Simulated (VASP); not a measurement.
VASP runs on CdI2 (space group P-3m1) share one base input (PBE GGA, plane waves, VASP's PBE PAW potentials (set 64)) and change the settings named in each case.

File POSCAR:
```
CdI2
42.4160620
  0.0988986908   0.0000000000   0.0000000000
 -0.0494493572   0.0856487809   0.0000000000
  0.0000000000   0.0000000000   1.0000000000
Cd I
6 12
Cartesian
 -0.0000000573   0.0570992158   0.2500000000
  0.0494493909   0.0285495651   0.7500000000
  0.0000000000   0.0000000000   0.4167000000
  0.0000000000   0.0000000000   0.5833000000
  0.0000000000   0.0000000000   0.0834000000
  0.0000000000   0.0000000000   0.9166000000
  0.0494493909   0.0285495651   0.3771000000
 -0.0000000573   0.0570992158   0.6229000000
 -0.0000000573   0.0570992158   0.1231000000
  0.0494493909   0.0285495651   0.8769000000
 -0.0000000573   0.0570992158   0.9564000000
  0.0494493909   0.0285495651   0.0436000000
  0.0494493909   0.0285495651   0.5437000000
 -0.0000000573   0.0570992158   0.4563000000
 -0.0000000573   0.0570992158   0.7897000000
  0.0494493909   0.0285495651   0.2103000000
  0.0000000000   0.0000000000   0.7104000000
  0.0000000000   0.0000000000   0.2896000000
```

**INCAR**
```
! general
SYSTEM   =  CdI2
PREC     =  Accurate
ENCUT    =  300   ! plane-wave cut-off (eV)
LREAL    =  Auto   ! projection in real space or not
LASPH    =  .True.   ! aspherical one-centre terms

! electronic loop
EDIFF    =  1E-6   ! SCF stop (eV)
NELM     =  100   ! most electronic steps
ALGO     =  Normal
LMAXMIX  =  4

! smearing
ISMEAR   =  0   ! Gaussian
SIGMA    =  0.01   ! width (eV)

! functional
GGA      =  PE

! ions
ISIF     =  2

! output
LWAVE    =  .False.
LCHARG   =  .False.
```

File KPOINTS:
```
kpoints
0
Gamma
6 6 1
0 0 0
```

POTCAR, in this order: Cd I (PBE.64 set). Program: vasp_std.

```
change                                                                                                                                                                                                                                                                                                              E(σ→0) (eV/atom)  gap on the mesh (eV)
------------------------------------------------------------------------------------------------------------------------------------------------------------------------------------------------------------------------------------------------------------------------------------------------------------------  ----------------  --------------------
base run                                                                                                                                                                                                                                                                                                                     -1.8144                  2.37
NBANDS = 78                                                                                                                                                                                                                                                                                                                  -1.8144                     -
KPOINTS 4×4×1 Γ-centred mesh                                                                                                                                                                                                                                                                                                 -1.8052                  2.37
EDIFF = 1E-12 (not converged)                                                                                                                                                                                                                                                                                                -1.8144                  2.37
GGA_COMPAT = .FALSE., LNONCOLLINEAR = .TRUE., LSORBIT = .TRUE., MAGMOM = 0.0 0.0 0.0 0.0 0.0 0.0 0.0 0.0 0.0 0.0 0.0 0.0 0.0 0.0 0.0 0.0 0.0 0.0 0.0 0.0 0.0 0.0 0.0 0.0 0.0 0.0 0.0 0.0 0.0 0.0 0.0 0.0 0.0 0.0 0.0 0.0 0.0 0.0 0.0 0.0 0.0 0.0 0.0 0.0 0.0 0.0 0.0 0.0 0.0 0.0 0.0 0.0 0.0 0.0, program vasp_ncl           -1.9140                  2.05
```
 Energies of different potentials or functionals have different zeros.  Unless said otherwise, spin-orbit coupling is left out, though it shifts the bands of the heavy elements here.

Left out are runs that ran out of time, are held back, or changed the cell or the kind of run, fixed moments of cells without a moment, rows past the twelfth, gaps on odd meshes, pressures of charged cells and columns that move by less than the noise.

The structure comes from a computed database's CdI2 entry; how it stands against other phases isn't given here. The cell was not relaxed at this level, its lattice was scaled by up to 2.5 %.
